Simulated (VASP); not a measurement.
# Cu₂, self-consistent run: which settings are enough?

Cu₂, molecule in box, 2 atoms in the cell. SCAN; PAW potentials Cu (PBE set). VASP 6.6.1. The cell is changed on purpose: last atom moved by 0.04 Å along z.

Wanted: energy within 2 meV/atom; forces within 0.01 eV/Å.

What the run is for: forces; Accuracy asked: standard.

POSCAR:
```
Cu
1.0
    9.0000000000      0.0000000000      0.0000000000
    0.0000000000      9.0000000000      0.0000000000
    0.0000000000      0.0000000000     12.0000000000
Cu
2
Direct
    0.5014444400      0.5023333300      0.4103458300
    0.5014444400      0.5023333300      0.5986541600
```

The series start from Plane-wave cutoff (eV): 380; Precision mode (PREC): Accurate; Electronic threshold (eV): 1e-6; Projection operators (LREAL): Auto, ROPT -0.00025; Placing of the Fermi level (EFERMI): EFERMI=MIDGAP. Each series keeps the choices made before it, and each single choice may use up half of a tolerance.

## Plane-wave cutoff (eV)

| Plane-wave cutoff (eV) | Energy less reference (meV/atom) | Forces, largest deviation (eV/Å) | SCF iterations | Time (s) |
|---|---|---|---|---|
| 300 | 5.2 | 0.007 | 49 | 185 |
| 340 | 0.1 | 0.003 | 45 | 157 |
| 380 | 2.0 | 0.009 | 44 | 208 |
| 440 | 1.8 | 0.011 | 65 | 352 |
| 530 | 0.9 | 0.018 | 55 | 408 |
| 660 (reference) | 0.0 | 0.000 | 50 | 570 |

Chosen: 660; the next looser run is off by more than half of the tolerance, so convergence isn't shown beyond this value.

## Precision mode (PREC)

| Precision mode (PREC) | Energy less reference (meV/atom) | Forces, largest deviation (eV/Å) | SCF iterations | Time (s) |
|---|---|---|---|---|
| SingleN | -65.5 | 0.059 | 47 | 96 |
| Normal | -2.6 | 0.000 | 50 | 243 |
| Accurate (reference) | 0.0 | 0.000 | 50 | 570 |

Chosen: Accurate; the one before it in the list is off by more than half of the tolerance.

The chosen settings are those of the reference run.

Values of the reference run: Forces: 0, 0, 0.7612, 0, 0, -0.7612 eV/Å.

## The input

INCAR:
```
METAGGA = SCAN ; ISMEAR = 0
SIGMA = 0.03 ; LWAVE = False
LCHARG = False ; ISIF = 0
PREC = Accurate ; LASPH = True
LREAL = Auto ; ALGO = Normal
EDIFF = 1E-6 ; NELM = 120
GGA_COMPAT = False ; ENCUT = 660
EFERMI = MIDGAP ; NELMDL = -8
LMIXTAU = True ; ROPT = -0.00025
```

KPOINTS:
```
k-points
0
Gamma
  1 1 1
```

Commands:
```
cat potpaw_PBE.64/Cu/POTCAR > POTCAR
mpirun -np 1 vasp_gam > vasp.out
```

The chosen input took VASP 6.6.1 570 s on 1 core (AMD EPYC 9R14 (Zen 4)), a shared host.

## An input that fails: too few electronic steps

The electronic loop stops at its limit of 7 steps.

Changes against the starting input:
```
- NELM = 120
+ NELM = 7
```
